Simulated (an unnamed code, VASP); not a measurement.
**CdS (buckled honeycomb sheet of CdS): VASP beside the unnamed code**

One calculation is typed for both programs; each brings its own data sets. How far apart do they land? The structure shown is the start of the unnamed-code relaxation below; VASP solves that cell, so the two are compared at the walk's first step.

Program: the unnamed code. Level of theory: plane waves, with VASP 6.6.1 beside it; PBE. Results are calculated unless marked as measured.

**1. The structure**

The cell holds 2 atoms: 1 Cd and 1 S. Cell: a = 4.250 Å, b = 4.250 Å, c = 13.600 Å, α = 90.0°, β = 90.0°, γ = 120.0°. As first built, before any earlier steps moved the atoms or strained the cell (in the runner's words): own sheet built from covalent radii; start for a relaxation. Vacuum lies along c.

**2. The unnamed code: relaxation, PBE**

The unnamed code runs on its PAW soft_1 files.

The two programs are compared at the cell with which this relaxation starts, whose forces are those of its first step.

Contents of input.yaml:

```yaml
crystal:
  lattice:
    - [4.2501610855, 0.0, 0.0]
    - [-2.1250805427, 3.6807474702, 0.0]
    - [0.0, 0.0, 13.6]
  atoms:
    - { symbol: Cd, position: [0.3333333333, 0.6666666667, 0.5009808422] }
    - { symbol: S, position: [0.6666666667, 0.3333333333, 0.4990191578] }
kpoints:
  mp_grid: { grid: [7, 7, 1] }
scf:
  occupations: { method: fermi_dirac, width: 0.05 }
  max_iter: 100
  lower_state_search: "off"
hamiltonian:
  xc: pbe
  pseudopotentials: { kind: paw, paw: { folder: soft_1 } }
relax:
  adjacent_minimum: "off"
  f_tol: 0.01
  max_steps: 60
  cell: { fix: [c, alpha, beta] }
```

The run is started by

```
> dft run input.yaml --threads 4 --pin off --max-ram 10240MiB --backend cpu --events-out ev --progress --plain --runs-dir out
```

Numbers of over 12 decimals in the logs are rounded to 6 here.

Output:

```text
Engine: dft, aarch64-unknown-linux-gnu
Pseudopotentials: kind: paw
Pseudopotential: Cd, paw, valence charge 20, recommended cutoff 420 eV (normal), soft_1/Cd.paw
Pseudopotential: S, paw, valence charge 6, recommended cutoff 420 eV (normal), soft_1/S.paw
Functional definition: PBE
  parameter kappa = 0.804
  parameter beta = 0.066725
  exchange = pbe_x(kappa = kappa, mu = beta*pi^2/3)
  correlation = pbe_c(beta = beta)
Crystal: 2 atoms, lattice volume = 212.755 Å³
Basis set: ecut = 420 eV, 4155 PW (Γ), exchange–correlation on 60×60×192 points (8 copies of the dense FFT grid, shifted against one another)
Bands: 17, of which v1, the nominal top of the filled ones, is band 13 counted from 1 (12 counted from 0)
Symmetry: 6 space group operations
Space group: P3m1 (ITA 156), of the structure as read, at distance tolerance 6.0e-5 Å
k-points: 8 of 49 (time reversal used)
Non-local potential: Cd, projectors of the file, l = 0: 3, l = 1: 2, l = 2: 2, l = 3: 1
Non-local potential: S, projectors of the file, l = 0: 2, l = 1: 2, l = 2: 1
PAW form: soft (Blöchl's): semilocal exchange-correlation on the pseudo side does not see the compensation charge
PAW one-centre angular grid: Cd, 590 points (default); XC on 64 Gauss nodes
PAW one-centre angular grid: S, 110 points (default); XC on 64 Gauss nodes
Initial density: superposition of atomic densities (neutral atoms: chi_scale 0, normalization atom)
Initial wavefunctions: pseudopotential atomic-orbital guess
Functional: x = pbe(κ = 0.804, μ = 0.219515), c = pbe(β = 0.066725)
SCF iter   1: F=—  HF=-9158.193930 eV  |F-HF|=—  |Δ(HF+E_count)|=         —  Δρ=2.25e-2  dr2=2.48e0  ethr=3.10e-3  ⟨swp⟩=7.9  Hψ=868  notcnv=0
preconditioner: auto → Resta (q_TF=auto, 1.922 Å⁻¹)  ε∞=1.9  [insulator: Δε(μ)=2.368 eV  Ē_g=11.130 eV  σ=0.050 eV  W_gap=1.00  n_scr=26 (ndim 8)  ℏωp=10.8 eV  f_vac=0.694  D(μ)=0.00/eV (n_scr^D=0)  ε∞_Penn≈1.9  vacuum switching on, ρ_ref=9.0e-3 e/Å³]
SCF iter   2: F=—  HF=-9157.426394 eV  |F-HF|=—  |Δ(HF+E_count)|=   7.68e-1  Δρ=8.78e-3  dr2=1.17e-1  ethr=3.10e-3  ⟨swp⟩=3.0  Hψ=336  notcnv=0
SCF iter   3: F=—  HF=-9157.405370 eV  |F-HF|=—  |Δ(HF+E_count)|=   2.10e-2  Δρ=3.82e-3  dr2=2.93e-2  ethr=4.52e-4  ⟨swp⟩=3.0  Hψ=323  notcnv=0
SCF iter   4: F=—  HF=-9157.403148 eV  |F-HF|=—  |Δ(HF+E_count)|=   2.22e-3  Δρ=1.21e-3  dr2=2.33e-3  ethr=1.13e-4  ⟨swp⟩=2.1  Hψ=217  notcnv=0
SCF iter   5: F=—  HF=-9157.402731 eV  |F-HF|=—  |Δ(HF+E_count)|=   4.17e-4  Δρ=1.94e-4  dr2=5.56e-5  ethr=8.97e-6  ⟨swp⟩=2.0  Hψ=271  notcnv=0
SCF iter   6: F=—  HF=-9157.402720 eV  |F-HF|=—  |Δ(HF+E_count)|=   1.10e-5  Δρ=3.10e-5  dr2=2.65e-6  ethr=2.14e-7  ⟨swp⟩=2.2  Hψ=210  notcnv=0
SCF iter   7: F=—  HF=-9157.402720 eV  |F-HF|=—  |Δ(HF+E_count)|=   6.53e-8  Δρ=6.91e-6  dr2=2.71e-7  ethr=1.02e-8  ⟨swp⟩=2.0  Hψ=200  notcnv=0
SCF iter   8: F=-9157.402720 eV  HF=-9157.402720 eV  |F-HF|=1.81e-9  |Δ(HF+E_count)|=   3.36e-8  Δρ=2.14e-6  dr2=1.38e-8  ethr=3.85e-10  ⟨swp⟩=5.1  Hψ=516  notcnv=0
SCF 1 converged in 8 iterations: F = -9157.402720 eV  dr2 = 1.38e-8
  greatest PAW one-centre occupation: 1.000 electrons in one spin orbital (limit 2), on the Cd atom at site 0 (counted from 0), in its partial waves of l = 0
relax step   1: F+E_penalty+E_count = -9157.40271953 eV  Δ(F+E_penalty+E_count) = +0.000e0 eV  max|allowed force component| = 6.492e-3 eV/Å  Δτ_max = 0.0000 Å  P = -0.001 GPa  Ω = 212.755 Å³  fix = [c, alpha, beta]  reactions: c -0.000 GPa  (8 SCF iters, dr2 threshold 1.00e-7 eV, accepted)
Initial density: handed on by an earlier stage of this run
Initial wavefunctions: pseudopotential atomic-orbital guess (no wavefunctions were taken with the density)
iter 1 solved again at ethr=1.14e-6 eV; its pass at ethr=3.10e-3 eV (dr2=2.95e-4 eV) is discarded
SCF iter   1: F=—  HF=-9157.402774 eV  |F-HF|=—  |Δ(HF+E_count)|=         —  Δρ=2.49e-6  dr2=1.45e-8  ethr=1.14e-6  ⟨swp⟩=3.6  Hψ=1251  notcnv=0
eigensolver tolerance schedule: the retry pair's looser diagonalisation over-reported the residual by 20354.74 of it (diagonalisation noise at an unbounded share of the residual, at the tolerance the schedule requests for it); recorded, not acted on — ethr = c·dr2/N_el stays at c = 1.0e-1
preconditioner: auto → Resta (q_TF=auto, 1.922 Å⁻¹)  ε∞=1.9  [insulator: Δε(μ)=1.632 eV  Ē_g=11.367 eV  σ=0.050 eV  W_gap=1.00  n_scr=26 (ndim 8)  ℏωp=10.8 eV  f_vac=0.708  D(μ)=0.00/eV (n_scr^D=0)  ε∞_Penn≈1.9  vacuum switching on, ρ_ref=9.4e-3 e/Å³]
SCF iter   2: F=—  HF=-9157.402720 eV  |F-HF|=—  |Δ(HF+E_count)|=   5.40e-5  Δρ=1.36e-6  dr2=2.82e-9  ethr=5.58e-11  ⟨swp⟩=3.4  Hψ=329  notcnv=0
SCF iter   3: F=—  HF=-9157.402720 eV  |F-HF|=—  |Δ(HF+E_count)|=   1.71e-9  Δρ=5.93e-7  dr2=7.37e-10  ethr=1.08e-11  ⟨swp⟩=2.4  Hψ=222  notcnv=0
SCF iter   4: F=—  HF=-9157.402720 eV  |F-HF|=—  |Δ(HF+E_count)|=   1.23e-9  Δρ=2.50e-7  dr2=1.77e-10  ethr=2.84e-12  ⟨swp⟩=2.2  Hψ=206  notcnv=0
SCF iter   5: F=-9157.402720 eV  HF=-9157.402720 eV  |F-HF|=0.00e0  |Δ(HF+E_count)|=  1.40e-10  Δρ=8.24e-8  dr2=8.19e-12  ethr=1.00e-12  ⟨swp⟩=5.2  Hψ=719  notcnv=0
SCF 2 converged in 5 iterations: F = -9157.402720 eV  dr2 = 8.19e-12
relax step   2: F+E_penalty+E_count = -9157.40271954 eV  Δ(F+E_penalty+E_count) = -7.240e-9 eV  max|allowed force component| = 6.520e-3 eV/Å  Δτ_max = 0.0000 Å  P = -0.001 GPa  Ω = 212.755 Å³  fix = [c, alpha, beta]  reactions: c -0.000 GPa  stress off target by 1.85e-3 GPa on what of the cell is left free  SCF on the basis re-selected at this cell (its energy is not comparable with the rows above)  (5 SCF iters)
basis re-selected at this cell: Δ(F+E_penalty+E_count) = -7.240e-9 eV, ΔP = -0.000 GPa vs the last step (what re-selecting the basis moved, of the pressure what is left beyond the Pulay correction that the steps carried, after the strain that the cell walked since its last selection, with what the two solves' SCF thresholds leave and, on support functions, any second-order correction that the steps lacked; it is no m [...]
SCF converged after 5 iterations
Free energy (F): -9157.402720 eV
Harris-Foulkes:  -9157.402720 eV  (|F-HF|=0.00e0)
Internal energy: -9157.402720 eV  (E = F + TS)
E sigma→0 (E₀):  -9157.402720 eV
Fermi energy:    -2.052893 eV
--- Per-component energies (eV) ---
  E_band       = -755.515831
  E_kinetic    = 545.096661
  E_local      = -10581.621054  (includes V_loc(G=0)·N_el)
  E_nonlocal   = 154.118776
  E_hartree    = 4985.496921
  E_xc         = -244.862611
  E_vxc        = -277.835872  (∫ρ·V_xc dr)
  E_paw        = -4707.412558  (= ΣΔE_a)
  E_vpaw       = -566.268486  (= ΣTr[D̂ρ^β])
  E_aug_tail   = 0.000341  (compensation charges beyond the density's cutoff)
  E_ewald      = 691.780804
  E_smearing   = -0.000000  (= −TS)
  E_closure    = 0.000000  (closes the sum)
  Σ components = -9157.402720   (vs F -9157.402720, Δ=0.00e0)
--- Forces (eV/Å), atoms counted from 1 ---
  atom   1  Cd    -0.00000000     0.00000000    -0.00652047
  atom   2  S      0.00000000    -0.00000000     0.00652037
  max |Σ_I F_I| component: 1.04e-7 eV/Å
--- Stress (GPa, compression-positive) ---
       -0.001850      -0.000000      -0.000000
       -0.000000      -0.001850       0.000000
       -0.000000       0.000000      -0.000138
  P = ⅓ Tr σ = -0.0013 GPa (-0.013 kbar)
--- Relaxed structure (1 steps of the walk, 1 accepted, 1 SCFs on fresh bases) ---
  F+E_penalty+E_count = -9157.40271954 eV   max|allowed force component| = 6.520e-3 eV/Å   (the final SCF, on the basis selected at the relaxed cell)
  cell:  # Å, volume = 212.7553 Å³
    - [4.250161, -2.8867658421359198e-11, 0.0]
    - [-2.125081, 3.680747, 0.0]
    - [0.0, 0.0, 13.6]
  atoms:
    - { symbol: Cd, position: [0.333333, 0.666667, 0.500981] }
    - { symbol: S, position: [0.666667, 0.333333, 0.499019] }
```

The job ended after 1.7 s (4 threads of Arm Neoverse V1, shared host; peak memory 0.43 GiB).

**3. VASP: single point, PBE, start cell**

The same cell, functional, mesh and smearing now go to VASP, with its own data sets.

Lines of VASP's logs that name or quote its potential files are left out.

Contents of INCAR:

```
SYSTEM = CdS
PREC = Accurate
ENCUT = 520
EDIFF = 1E-6
ISMEAR = -1
SIGMA = 0.05
LREAL = .FALSE.
LASPH = .TRUE.
NELM = 60
ALGO = Normal
ISIF = 2
LWAVE = .FALSE.
LCHARG = .FALSE.
GGA = PE
NBANDS = 16
```

Contents of POSCAR:

```
CdS
1.0
    4.2501610855      0.0000000000      0.0000000000
   -2.1250805427      3.6807474702      0.0000000000
    0.0000000000      0.0000000000     13.6000000000
Cd S
1 1
Direct
    0.3333333333      0.6666666667      0.5009808422
    0.6666666667      0.3333333333      0.4990191578
```

Contents of KPOINTS:

```
Automatic mesh
0
G
  7 7 1
  0 0 0
```

Potentials, in the order of the species: Cd and S (PBE family, release 64).

The run is started by

```
> mpirun -np 1 vasp_std > vasp.out
```

Output:

```text
[banner, memory and clock lines left out]
POSCAR found type information on POSCAR CdS
 POSCAR found :  2 types and       2 ions
 LDA part: xc-table for (Slater+PW92), standard interpolation
 POSCAR, INCAR and KPOINTS ok, starting setup
 FFT: planning ... GRIDC
 FFT: planning ... GRID_SOFT
 FFT: planning ... GRID
 WAVECAR not read
 entering main loop
N       E                     dE             d eps       ncg     rms          rms(c)
DAV:   1     0.123882597601E+03    0.12388E+03   -0.62326E+03   256   0.820E+02
DAV:   2     0.415504339193E+01   -0.11973E+03   -0.11264E+03   328   0.200E+02
DAV:   3    -0.628054161665E+01   -0.10436E+02   -0.10382E+02   304   0.646E+01
DAV:   4    -0.642918533613E+01   -0.14864E+00   -0.14860E+00   296   0.789E+00
DAV:   5    -0.643203959200E+01   -0.28543E-02   -0.28542E-02   328   0.995E-01    0.767E+00
DAV:   6    -0.568173670490E+01    0.75030E+00   -0.14404E+00   328   0.126E+01    0.599E+00
DAV:   7    -0.564929603272E+01    0.32441E-01   -0.39792E-01   280   0.379E+00    0.253E+00
DAV:   8    -0.564682368962E+01    0.24723E-02   -0.48678E-02   280   0.247E+00    0.370E-01
DAV:   9    -0.564639880181E+01    0.42489E-03   -0.53825E-03   288   0.925E-01    0.124E-01
DAV:  10    -0.564667726304E+01   -0.27846E-03   -0.41810E-04   280   0.173E-01    0.106E-01
DAV:  11    -0.564686464045E+01   -0.18738E-03   -0.49079E-04   272   0.161E-01    0.772E-02
DAV:  12    -0.564686568087E+01   -0.10404E-05   -0.10197E-04   280   0.123E-01    0.171E-02
DAV:  13    -0.564700523180E+01   -0.13955E-03   -0.64614E-05   296   0.403E-02    0.275E-02
DAV:  14    -0.564701057265E+01   -0.53409E-05   -0.22664E-06   280   0.122E-02    0.228E-02
DAV:  15    -0.564710311424E+01   -0.92542E-04   -0.10752E-05   280   0.176E-02    0.206E-02
DAV:  16    -0.564711624077E+01   -0.13127E-04   -0.14232E-06   272   0.563E-03    0.133E-02
DAV:  17    -0.564713567381E+01   -0.19433E-04   -0.61253E-07   232   0.333E-03    0.530E-03
DAV:  18    -0.564714695490E+01   -0.11281E-04   -0.50244E-07   224   0.271E-03    0.429E-03
DAV:  19    -0.564714938273E+01   -0.24278E-05   -0.56740E-08   232   0.969E-04    0.215E-03
DAV:  20    -0.564715000862E+01   -0.62589E-06   -0.20626E-08   216   0.639E-04
   1 F= -.56471500E+01 E0= -.56471500E+01  d E =-.906401E-08
```

From OUTCAR (step 3):

```text
 ion  position               nearest neighbor table
   1  0.333  0.667  0.501-   2 2.45   2 2.45   2 2.45
   2  0.667  0.333  0.499-   1 2.45   1 2.45   1 2.45

----------------------------------------------------------------------------------------

  volume of cell :     212.7553

  direct lattice vectors                    reciprocal lattice vectors
     4.250161086  0.000000000  0.000000000     0.235285200  0.135841973  0.000000000
    -2.125080543  3.680747470  0.000000000     0.000000000  0.271683947  0.000000000
     0.000000000  0.000000000 13.600000000     0.000000000  0.000000000  0.073529412

 Following reciprocal coordinates:
            Coordinates               Weight
  0.000000  0.000000  0.000000      1.000000
  0.142857  0.000000  0.000000      6.000000
  0.285714  0.000000  0.000000      6.000000
  0.428571 -0.000000  0.000000      6.000000
  0.142857  0.142857  0.000000      6.000000
  0.285714  0.142857  0.000000     12.000000
  0.428571  0.142857  0.000000      6.000000
  0.285714  0.285714  0.000000      6.000000
   k-points           NKPTS =      8   k-points in BZ     NKDIM =      8   number of bands    NBANDS=     16
   number of dos      NEDOS =    301   number of ions     NIONS =      2
   total plane-waves  NPLWV = 110592
   dimension x,y,z NGX =    32 NGY =   32 NGZ =  108
   dimension x,y,z NGXF=    64 NGYF=   64 NGZF=  216
   ions per type =               1   1
   NGX,Y,Z   is equivalent  to a cutoff of  12.52, 12.52, 13.20 a.u.
   NGXF,Y,Z  is equivalent  to a cutoff of  25.03, 25.03, 26.40 a.u.
 SYSTEM =  CdS
   PREC   = accura    normal or accurate (medium, high low for compatibility)
   ISTART =      0    job   : 0-new  1-cont  2-samecut
   ICHARG =      2    charge: 1-file 2-atom 10-const
   ISPIN  =      1    spin polarized calculation?
   LNONCOLLINEAR =      F non collinear calculations
   LSORBIT =      F    spin-orbit coupling
   LASPH  =      T    aspherical Exc in radial PAW
   ENCUT  =  520.0 eV  38.22 Ry    6.18 a.u.   7.90  7.90 25.29*2*pi/ulx,y,z
   NELM   =     60;   NELMIN=  2; NELMDL= -5     # of ELM steps
   EDIFF  = 0.1E-05   stopping-criterion for ELM
   LREAL  =      F    real-space projection
   EDIFFG = 0.1E-04   stopping-criterion for IOM
   NSW    =      0    number of steps for IOM
   IBRION =     -1    ionic relax: 0-MD 1-quasi-New 2-CG
   NFREE  =      0    steps in history (QN), initial steepest desc. (CG)
   ISIF   =      2    stress and relaxation
   ISYM   =      2    0-nonsym 1-usesym 2-fastsym
   POTIM  = 0.5000    time-step for ionic-motion
   TEBEG  =    0.0;   TEEND  =   0.0 temperature during run
   PSTRESS=    0.0 pullay stress
   NELECT =      18.0000    total number of electrons
   NUPDOWN=      -1.0000    fix difference up-down
   EMIN   =  10.00;   EMAX   =-10.00  energy-range for DOS
   EFERMI =   0.00;   METHOD = LEGACY
   ISMEAR =    -1;   SIGMA  =   0.05  broadening in eV -4-tet -1-fermi 0-gaus
   EFERMI_NEDOS =   21; number of points for ismear=-14 and -15
   IALGO  =     38    algorithm
   IMIX   =      4    mixing-type and parameters
     AMIX     =   0.40;   BMIX     =  1.00
     AMIX_MAG =   1.60;   BMIX_MAG =  1.00
  volume/ion in A,a.u.               =     106.38       717.87
  Fermi-wavevector in a.u.,A,eV,Ry     =   0.718686  1.358119  7.027530  0.516509
  Thomas-Fermi vector in A             =   1.807687
   LORBIT       =      0    0 simple, 1 ext, 2 COOP (PROOUT), +10 PAW based schemes
   GGA     = PE    functional components
   LHFCALC =     F    Hartree Fock is set to
   AEXX    =    0.0000 exact exchange contribution
[...]
NGX is ok and might be reduce to    32
   NGX = 15   NGY = 15   NGZ = 51

 number of electron      18.0000001 magnetization

 Free energy of the ion-electron system (eV)
  ---------------------------------------------------
  PAW double counting   =      1833.59942128    -1796.06174420
  entropy T*S    EENTRO =        -0.00000001
  ext. energy  EPLUGINS =         0.00000000
  ---------------------------------------------------
  free energy    TOTEN  =        -5.64715001 eV

  energy without entropy =       -5.64715000  energy(sigma->0) =       -5.64715000

 E-fermi :  -3.3584

 val. band max:       -4.1988279832   @ k =   0.0000   0.0000   0.0000
 cond. band min:      -2.5637669668   @ k =   0.0000   0.0000   0.0000
 fundamental gap:      1.6350610164
 Fermi energy:        -3.3584459657

 k-point     1 :       0.0000    0.0000    0.0000
  band No.  band energies     occupation
      1     -15.8477      2.00000
      2     -11.8634      2.00000
      3     -11.8634      2.00000
      4     -11.3437      2.00000
      5     -11.3437      2.00000
      6     -11.1271      2.00000
      7      -5.3890      2.00000
      8      -4.1988      2.00000
      9      -4.1988      2.00000
     10      -2.5638      0.00000
     11       1.0069      0.00000
     12       1.0956      0.00000
     13       2.5958      0.00000
     14       2.7614      0.00000
     15       2.7614      0.00000
     16       3.2102      0.00000

 k-point     2 :       0.1429    0.0000    0.0000
  band No.  band energies     occupation
      1     -15.7844      2.00000
      2     -11.8340      2.00000
      3     -11.8109      2.00000
      4     -11.3656      2.00000
      5     -11.3468      2.00000
      6     -11.1058      2.00000
      7      -5.2612      2.00000
      8      -5.2249      2.00000
      9      -4.4825      2.00000
     10      -1.6244      0.00000
     11       1.0263      0.00000
     12       1.3165      0.00000
     13       2.4262      0.00000
     14       2.8722      0.00000
     15       3.1199      0.00000
     16       3.3363      0.00000

 k-point     3 :       0.2857    0.0000    0.0000
  band No.  band energies     occupation
      1     -15.6409      2.00000
      2     -11.7284      2.00000
      3     -11.6859      2.00000
      4     -11.4130      2.00000
      5     -11.3537      2.00000
      6     -11.0474      2.00000
      7      -6.6819      2.00000
      8      -5.0480      2.00000
      9      -4.8500      2.00000
     10      -0.6750      0.00000
     11       0.8562      0.00000
     12       1.7763      0.00000
     13       2.6819      0.00000
     14       3.1768      0.00000
     15       3.6238      0.00000
     16       4.7697      0.00000

------------------------ aborting loop because EDIFF is reached ----------------------------------------

  FORCE on cell =-STRESS in cart. coord.  units (eV):
  Direction    XX          YY          ZZ          XY          YZ          ZX
  --------------------------------------------------------------------------------------
  augment    15.52045    15.52046    14.40727     0.00001    -0.00000     0.00000
  -------------------------------------------------------------------------------------
  Total        0.1518176      0.1518176     -0.0082602      0.0000000      0.0000000      0.0000000
  in kB        1.1432795      1.1432795     -0.0622043      0.0000000      0.0000000      0.0000000
  external PRESSURE =       0.7414516 kB  Pullay stress =       0.0000000 kB

 VOLUME and BASIS-vectors are now :
 -----------------------------------------------------------------------------
  energy-cutoff  :      520.00
  volume of cell :      212.76
      direct lattice vectors                 reciprocal lattice vectors
     4.250161086  0.000000000  0.000000000     0.235285200  0.135841973  0.000000000
    -2.125080543  3.680747470  0.000000000     0.000000000  0.271683947  0.000000000
     0.000000000  0.000000000 13.600000000     0.000000000  0.000000000  0.073529412

 POSITION                                       TOTAL-FORCE (eV/Angst)
 -----------------------------------------------------------------------------------
     -0.00000      2.45383      6.81334        -0.000000      0.000000     -0.004415
      2.12508      1.22692      6.78666         0.000000     -0.000000      0.004415
 -----------------------------------------------------------------------------------
    total drift:                               -0.000000      0.000000      0.000423

  FREE ENERGIE OF THE ION-ELECTRON SYSTEM (eV)
  ---------------------------------------------------
  free  energy   TOTEN  =        -5.6471500086 eV

  energy  without entropy=       -5.6471499996  energy(sigma->0) =       -5.64715000

[... 5 further parts left out ...]
```

**4. Comparison**

Known differences besides the potentials themselves: the data sets hold 26 valence electrons in the unnamed code (on its PAW soft_1 files) and 18 in VASP; the cutoff is 420 eV in the unnamed code and 520 eV in VASP. Total energies have different zeros and are not compared.

The largest component of a force difference here is 2 meV/Å. Where the cell holds vacuum, a pressure given here is an average over it and none of the material.

**5. Results**

* r.m.s. force difference (single point, PBE, start cell): 1.2 meV/Å

**Reading.** The r.m.s. force difference is 1.2 meV/Å (single point, PBE, start cell), within the 12 meV/Å picked in this series as the mark of a large difference. The data sets hold unlike numbers of valence electrons (26 in the unnamed code and 18 in VASP), so part of the differences may come from the potentials. 1 further pair of this series is not shown here. How closely two codes agree says nothing of how well the functional describes the real material.

[Lines on the potential files, build, host, timing and source positions are cut from VASP's logs without a mark.]

[Logs are printed without paths, hosts, clocks, repeated set-up lines and the standing remarks that a program may print on its own settings, such as how far it seeks lower states.]

[Hosts, paths, dates, database ids (printed as entryN), source tags and the programs' standing remarks are cut or masked in the printed files.]

[VASP runs that did not converge can be left out without a line of their own.]
